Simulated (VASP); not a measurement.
Method: LDA (Ceperley-Alder, Perdew-Zunger), VASP's LDA PAW potentials (set 64) (plane waves; VASP 6.6.1).

The input files of a VASP run:

INCAR:
```
ALGO  =  Normal
EDIFF  =  1E-6
EDIFFG  =  -0.02
ENCUT  =  500
IBRION  =  2
ISIF  =  3
ISMEAR  =  1
LASPH  =  T
LCHARG  =  F
LMAXMIX  =  6
LREAL  =  F
LWAVE  =  F
NELM  =  100
NSW  =  40
PREC  =  Accurate
PSTRESS  =  450
SIGMA  =  0.1
SYSTEM  =  HfS2
```

File POSCAR:
```
HfS2
1
    1.6135043971    -2.7946698674     0.0000000000
    1.6135043971     2.7946698674     0.0000000000
    0.0000000000     0.0000000000     5.0621307754
Hf S
1 2
Direct
  0.0000000000   0.0000000000   0.0000000000
  0.3333330000   0.6666670000   0.3017608940
  0.6666670000   0.3333330000   0.6982391060
```

**KPOINTS**
```
Automatic mesh
0
Gamma
11 11 6
0 0 0
```

POTCAR, in this order: Hf_pv S (LDA.64 set). Program: vasp_std.

**Question.** What will the output report for the number of irreducible k-points (NKPTS), largest plane-wave count, number of space-group operations, FFT grid (NGX, NGY, NGZ)?

**Answer.** 
```
Quantity                                      Result
--------------------------------------  ------------
number of irreducible k-points (NKPTS)            84
largest plane-wave count                        1172
number of space-group operations                  12
FFT grid (NGX, NGY, NGZ)                24 × 24 × 40
```

The compound is HfS2 in the 1T layered structure. This run relaxes it under an external pressure of 45 GPa. Symmetry was kept, so distortions that lower it aren't found.
